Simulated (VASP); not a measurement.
# LuP (F-43m) in VASP: further runs

Aim: see how the results for LuP move with the level of theory and the settings. Levels: PBE, r2SCAN. Tasks: single point.

Everything below comes from runs of VASP 6.6.1. Logs are shortened: lines on timing, memory, paths and dates and some standing lists are left out, and cuts for length are marked.

### Step 1. The cell of the first run

It takes space group F-43m (No. 216, cubic). The conventional cell has a = 6.137 Å, b = 6.137 Å, c = 6.137 Å, α = 90.00°, β = 90.00°, γ = 90.00°. Lu (site symmetry -43m) has 4 P at 2.66 Å within 3.5 Å. Within 3.5 Å of P (site symmetry -43m) lie 4 Lu at 2.66 Å.

### Step 2. Single point, PBE

The input, INCAR:

```
ALGO = Normal ; EDIFF = 1E-6
ENCUT = 600 ; GGA = PE
GGA_COMPAT = F ; ISIF = 2
ISMEAR = 0 ; LASPH = T
LCHARG = F ; LREAL = F
LWAVE = F ; NBANDS = 22
NELM = 120 ; PREC = Accurate
SIGMA = 0.01
```

The input, KPOINTS:

```
k-points
0
Gamma
  8 8 8
```

The input, POSCAR:

```
LuP
1.0
    0.0000000000      3.0687482069      3.0687482069
    3.0687482069      0.0000000000      3.0687482069
    3.0687482069      3.0687482069      0.0000000000
Lu P
1 1
Direct
    0.0000000000      0.0000000000      0.0000000000
    0.2500000000      0.2500000000      0.2500000000
```

Potentials or basis: VASP PAW PBE potentials, release 64 (Lu, P).

On the command line:

```sh
> cat potpaw_PBE.64/Lu/POTCAR potpaw_PBE.64/P/POTCAR > POTCAR
> mpirun -np 1 vasp_std > vasp.out
```

OUTCAR:

```text
EDIFF = 1E-6
   ENCUT = 600
   GGA = PE
   ISIF = 2
   ISMEAR = 0
   LASPH = T
   LREAL = F
   NELM = 120
   PREC = Accurate

 ion  position               nearest neighbor table
   1  0.000  0.000  0.000-   2 2.66   2 2.66   2 2.66   2 2.66
   2  0.250  0.250  0.250-   1 2.66   1 2.66   1 2.66   1 2.66

  LATTYP: Found a face centered cubic cell.
 ALAT       =     6.1374964138

  Lattice vectors:

 A1 = (   0.0000000000,   3.0687482069,   3.0687482069)
 A2 = (   3.0687482069,   0.0000000000,   3.0687482069)
 A3 = (   3.0687482069,   3.0687482069,   0.0000000000)

Analysis of symmetry for initial positions (statically):
=====================================================================
 Subroutine PRICEL returns:
 Original cell was already a primitive cell.

 Routine SETGRP: Setting up the symmetry group for a
 face centered cubic supercell.

 Subroutine GETGRP returns: Found 24 space group operations
 (whereof 24 operations were pure point group operations)
 out of a pool of 48 trial point group operations.

The static configuration has the point symmetry T_d .

Analysis of symmetry for dynamics (positions and initial velocities):
=====================================================================
 Subroutine PRICEL returns:
 Original cell was already a primitive cell.

 Routine SETGRP: Setting up the symmetry group for a
 face centered cubic supercell.

 Subroutine GETGRP returns: Found 24 space group operations
 (whereof 24 operations were pure point group operations)
 out of a pool of 48 trial point group operations.

The dynamic configuration has the point symmetry T_d .

 Subroutine INISYM returns: Found 24 space group operations
 (whereof 24 operations are pure point group operations),
 and found     1 'primitive' translations

----------------------------------------------------------------------------------------

                                     Primitive cell

  volume of cell :      57.7981

  direct lattice vectors                    reciprocal lattice vectors
     0.000000000  3.068748207  3.068748207    -0.162932885  0.162932885  0.162932885
     3.068748207  0.000000000  3.068748207     0.162932885 -0.162932885  0.162932885
     3.068748207  3.068748207  0.000000000     0.162932885  0.162932885 -0.162932885

  length of vectors
     4.339865334  4.339865334  4.339865334     0.282208036  0.282208036  0.282208036

  position of ions in fractional coordinates (direct lattice)
     0.000000000  0.000000000  0.000000000
     0.250000000  0.250000000  0.250000000

[... 67 lines left out ...]
   PREC   = accura    normal or accurate (medium, high low for compatibility)
   ISTART =      0    job   : 0-new  1-cont  2-samecut
   ICHARG =      2    charge: 1-file 2-atom 10-const
   ISPIN  =      1    spin polarized calculation?
   LNONCOLLINEAR =      F non collinear calculations
   LSORBIT =      F    spin-orbit coupling
   LASPH  =      T    aspherical Exc in radial PAW
   ENCUT  =  600.0 eV  44.10 Ry    6.64 a.u.   8.67  8.67  8.67*2*pi/ulx,y,z
   NELM   =    120;   NELMIN=  2; NELMDL= -5     # of ELM steps
   EDIFF  = 0.1E-05   stopping-criterion for ELM
   LREAL  =      F    real-space projection
[... 7 lines left out ...]
   TEBEG  =    0.0;   TEEND  =   0.0 temperature during run
   PSTRESS=    0.0 pullay stress
   NELECT =      30.0000    total number of electrons
   NUPDOWN=      -1.0000    fix difference up-down
   EMIN   =  10.00;   EMAX   =-10.00  energy-range for DOS
   EFERMI =   0.00;   METHOD = LEGACY
   ISMEAR =     0;   SIGMA  =   0.01  broadening in eV -4-tet -1-fermi 0-gaus
   EFERMI_NEDOS =   21; number of points for ismear=-14 and -15
   IALGO  =     38    algorithm
   IMIX   =      4    mixing-type and parameters
     AMIX     =   0.40;   BMIX     =  1.00
     AMIX_MAG =   1.60;   BMIX_MAG =  1.00
  volume/ion in A,a.u.               =      28.90       195.02
  Fermi-wavevector in a.u.,A,eV,Ry     =   1.315661  2.486239 23.551193  1.730964
  Thomas-Fermi vector in A             =   2.445828
   LORBIT       =      0    0 simple, 1 ext, 2 COOP (PROOUT), +10 PAW based schemes
   GGA     = PE    functional components
   LHFCALC =     F    Hartree Fock is set to
   AEXX    =    0.0000 exact exchange contribution
   IVDW    =     0    specifies the selected vdW correction
   LEPSILON=     F    determine dielectric tensor
   LRPA    =     F    only Hartree local field effects (RPA)
 non-spin polarized calculation
 Gauss-broadening in eV      SIGMA  =   0.01
  energy-cutoff  :      600.00
  volume of cell :       57.80
 maximum number of plane-waves:      1964
   NGX = 17   NGY = 17   NGZ = 17

 number of electron      29.9999998 magnetization

 Free energy of the ion-electron system (eV)
  ---------------------------------------------------
  ext. energy  EPLUGINS =         0.00000000
  ---------------------------------------------------
  free energy    TOTEN  =       -11.96210780 eV

  energy without entropy =      -11.96210780  energy(sigma->0) =      -11.96210780

 E-fermi :   1.1537     XC(G=0):  -9.1661

 val. band max:        1.0556607672   @ k =   0.5000   0.5000   0.0000
 cond. band min:       2.7263677458   @ k =   0.5000   0.5000   0.0000
 fundamental gap:      1.6707069786
 Fermi energy:         1.1536650979

 k-point     1 :       0.0000    0.0000    0.0000
  band No.  band energies     occupation
      1     -53.9938      2.00000
      2     -24.6583      2.00000
      3     -24.6583      2.00000
      4     -24.6583      2.00000
      5      -7.8882      2.00000
      6      -2.7076      2.00000
[... 589 lines left out ...]
     21       8.0541      0.00000
     22      10.7309      0.00000

 [... further k-points ...]

------------------------ aborting loop because EDIFF is reached ----------------------------------------

  FORCE on cell =-STRESS in cart. coord.  units (eV):
  Direction    XX          YY          ZZ          XY          YZ          ZX
  --------------------------------------------------------------------------------------
  -------------------------------------------------------------------------------------
  Total        0.3329048      0.3329048      0.3329048      0.0000000      0.0000000      0.0000000
  in kB        9.2281961      9.2281961      9.2281961      0.0000000      0.0000000      0.0000000
  external PRESSURE =       9.2281961 kB  Pullay stress =       0.0000000 kB

 VOLUME and BASIS-vectors are now :
 -----------------------------------------------------------------------------
  energy-cutoff  :      600.00
  volume of cell :       57.80
      direct lattice vectors                 reciprocal lattice vectors
     0.000000000  3.068748207  3.068748207    -0.162932885  0.162932885  0.162932885
     3.068748207  0.000000000  3.068748207     0.162932885 -0.162932885  0.162932885
     3.068748207  3.068748207  0.000000000     0.162932885  0.162932885 -0.162932885

 POSITION                                       TOTAL-FORCE (eV/Angst)
 -----------------------------------------------------------------------------------
      0.00000      0.00000      0.00000         0.000000      0.000000      0.000000
      1.53437      1.53437      1.53437        -0.000000     -0.000000     -0.000000
 -----------------------------------------------------------------------------------
    total drift:                                0.000000      0.000000      0.000000

  FREE ENERGIE OF THE ION-ELECTRON SYSTEM (eV)
  ---------------------------------------------------
  free  energy   TOTEN  =       -11.9621077970 eV

  energy  without entropy=      -11.9621077970  energy(sigma->0) =      -11.96210780
```

OSZICAR:

```text
N       E                     dE             d eps       ncg     rms          rms(c)
DAV:   1     0.160714265344E+03    0.16071E+03   -0.13301E+04  1690   0.459E+03
DAV:   2     0.187056235699E+01   -0.15884E+03   -0.15052E+03  1440   0.502E+02
DAV:   3    -0.122472715785E+02   -0.14118E+02   -0.13929E+02  1504   0.937E+01
DAV:   4    -0.129569474645E+02   -0.70968E+00   -0.70642E+00  1948   0.184E+01
DAV:   5    -0.129743161118E+02   -0.17369E-01   -0.17366E-01  1584   0.277E+00    0.662E+00
DAV:   6    -0.119983495041E+02    0.97597E+00   -0.16913E+00  2208   0.371E+01    0.365E+00
DAV:   7    -0.119572681428E+02    0.41081E-01   -0.71159E-01  1500   0.438E+00    0.175E+00
DAV:   8    -0.119612471881E+02   -0.39790E-02   -0.70505E-02  2018   0.316E+00    0.378E-01
DAV:   9    -0.119617385761E+02   -0.49139E-03   -0.45778E-03  2028   0.928E-01    0.171E-01
DAV:  10    -0.119619422050E+02   -0.20363E-03   -0.84823E-04  2004   0.337E-01    0.705E-02
DAV:  11    -0.119621113872E+02   -0.16918E-03   -0.35941E-04  1598   0.176E-01    0.296E-02
DAV:  12    -0.119621058696E+02    0.55176E-05   -0.39508E-05  2132   0.835E-02    0.116E-02
DAV:  13    -0.119621079668E+02   -0.20972E-05   -0.76618E-06  1564   0.197E-02    0.612E-03
DAV:  14    -0.119621077970E+02    0.16978E-06   -0.24799E-07  1074   0.565E-03
   1 F= -.11962108E+02 E0= -.11962108E+02  d E =-.127922E-45
```

It took 29 s on 1 thread of Intel Xeon (Emerald Rapids), shared host; peak memory 0.24 GiB.

What came out:

| Quantity | Value |
| --- | --- |
| Free energy | -11.9621 eV |
| Pressure | 0.9 GPa |
| Band gap on the k mesh | 1.67 eV |

Caveat: the structure was generated, so it needn't be the stable form of LuP; spin-orbit coupling is left out, which moves the levels of the heavy elements. A k mesh can miss the band edges.

### Step 3. Single point, r2SCAN (27.17 Å³/atom)

This run uses another cell than the first one, of 27.17 Å³/atom.

The input, POSCAR:

```
LuP
1.0
    0.0000000000      3.0061031147      3.0061031147
    3.0061031147      0.0000000000      3.0061031147
    3.0061031147      3.0061031147      0.0000000000
Lu P
1 1
Direct
    0.0000000000      0.0000000000      0.0000000000
    0.2500000000      0.2500000000      0.2500000000
```

The input, INCAR.step1:

```
PREC = Accurate
ENCUT = 660
ISMEAR = 0
SIGMA = 0.01
LREAL = F
LASPH = T
NELM = 120
NBANDS = 22
GGA = PE
ALGO = Normal
EDIFF = 1E-5
LWAVE = T
LCHARG = F
GGA_COMPAT = F
```

The input, INCAR.step2:

```
PREC = Accurate
ENCUT = 660
EDIFF = 1E-6
ISMEAR = 0
SIGMA = 0.01
LREAL = F
LASPH = T
NELM = 120
ALGO = Normal
ISIF = 2
LWAVE = F
LCHARG = F
METAGGA = R2SCAN
LMIXTAU = T
NBANDS = 22
ISTART = 1
GGA_COMPAT = F
```

The input, KPOINTS:

```
regular mesh
0
Gamma
  6 6 6
```

Potentials or basis: VASP PAW PBE potentials, release 64 (Lu, P).

On the command line:

```sh
> cat potpaw_PBE.64/Lu/POTCAR potpaw_PBE.64/P/POTCAR > POTCAR
> cp INCAR.step1 INCAR
> mpirun -np 1 vasp_std > vasp.out
> cp INCAR.step2 INCAR
> mpirun -np 1 vasp_std > vasp.out
```

It took 1.8 min on 1 thread of Intel Xeon 8481C, shared host; peak memory 0.24 GiB.

Results (log left out):

* Free energy: -49.4638 eV
* Pressure: 4.7 GPa
* Band gap on the k mesh: 1.89 eV

Levels at points of the mesh, in eV from the valence-band top:
```csv
k point,band 12,band 13,band 14,band 15,band 16,band 17,band 18,band 19
"(0.00, 0.00, 0.00)",-3.61,-0.84,-0.84,-0.84,3.92,4.31,4.31,8.28
"(0.50, 0.00, 0.00)",-3.60,-2.22,-0.50,-0.50,4.24,4.80,4.80,6.30
"(0.50, 0.50, 0.00)",-3.59,-2.51,0.00,0.00,1.89,3.89,5.71,5.71
```

Caveat: the cell stands under pressure; the structure was generated, so it needn't be the stable form of LuP; the PAW data sets were made with another functional, which shifts forces and pressure a little; spin-orbit coupling is left out, which moves the levels of the heavy elements. A k mesh can miss the band edges.

### Step 4. Single point, PBE (28.36 Å³/atom)

This run uses another cell than the first one, of 28.36 Å³/atom.

The input, INCAR:

```
SYSTEM = LuP
PREC     = Accurate       ! precision mode
ENCUT    = 600            ! plane-wave cutoff, eV
EDIFF    = 1E-6           ! SCF threshold, eV
ISMEAR   = 0              ! smearing method
SIGMA    = 0.01           ! smearing width, eV
LREAL    = .False.        ! projectors in reciprocal space
LASPH    = .True.         ! aspherical terms in the spheres
NELM     = 120            ! most SCF steps
ALGO     = Normal         ! electronic algorithm
ISIF     = 2              ! what is computed and relaxed
LWAVE    = .False.        ! write WAVECAR
LCHARG   = .True.         ! write CHGCAR
GGA      = PE             ! functional
LELF     = .True.         ! ELF
LVHAR    = .True.       
NBANDS   = 22             ! bands
GGA_COMPAT= .False.
```

The input, KPOINTS:

```
regular mesh
0
Gamma
  6 6 6
  0 0 0
```

The input, POSCAR:

```
LuP
1.0
    0.0000000000      3.0495477543      3.0495477543
    3.0495477543      0.0000000000      3.0495477543
    3.0495477543      3.0495477543      0.0000000000
Lu P
1 1
Direct
    0.0000000000      0.0000000000      0.0000000000
    0.2500000000      0.2500000000      0.2500000000
```

On the command line:

```sh
> cat potpaw_PBE.64/Lu/POTCAR potpaw_PBE.64/P/POTCAR > POTCAR
> mpirun -np 1 vasp_std > vasp.out
```

Run time: 35 s. Hardware: 1 thread of Intel Xeon 8481C, shared host; peak memory 0.22 GiB.

Results (log left out):

```
Free energy            : -11.9521 eV
Pressure               : 2.1 GPa
Band gap on the k mesh : 1.64 eV
```

Levels at points of the mesh, in eV from the valence-band top:
| k point | band 13 | band 14 | band 15 | band 16 | band 17 | band 18 |
| --- | --- | --- | --- | --- | --- | --- |
| (0.00, 0.00, 0.00) | -0.76 | -0.76 | -0.76 | 3.15 | 3.86 | 3.86 |
| (0.50, 0.00, 0.00) | -2.16 | -0.46 | -0.46 | 3.71 | 4.29 | 4.29 |
| (0.50, 0.50, 0.00) | -2.42 | 0.00 | 0.00 | 1.64 | 3.33 | 5.18 |

Caveat: the structure was generated, so it needn't be the stable form of LuP; spin-orbit coupling is left out, which moves the levels of the heavy elements. A k mesh can miss the band edges.

### Step 5. Summary

| level | cell | k mesh | cutoff (eV) | gap on the mesh (eV) | pressure (GPa) |
| --- | --- | --- | --- | --- | --- |
| PBE | a = 4.340 Å, angles 60.0°, 2 atoms | 8 × 8 × 8 | 600 | 1.67 | 0.9 |
| r2SCAN | a = 4.251 Å, angles 60.0°, 2 atoms | 6 × 6 × 6 | 660 | 1.89 | 4.7 |
| PBE | a = 4.313 Å, angles 60.0°, 2 atoms | 6 × 6 × 6 | 600 | 1.64 | 2.1 |

Alike in all rows: task single point; potentials or basis VASP PAW PBE potentials, release 64 (Lu, P); no spin polarisation; smearing gaussian 0.01 eV.

Caveats: the structure was generated, so it needn't be the stable form of LuP; spin-orbit coupling is left out, which moves the levels of the heavy elements; the cell stands under pressure (at least some runs); the PAW data sets were made with another functional, which shifts forces and pressure a little (at least some runs).

Absolute energies hang on the potentials; compare differences alone.
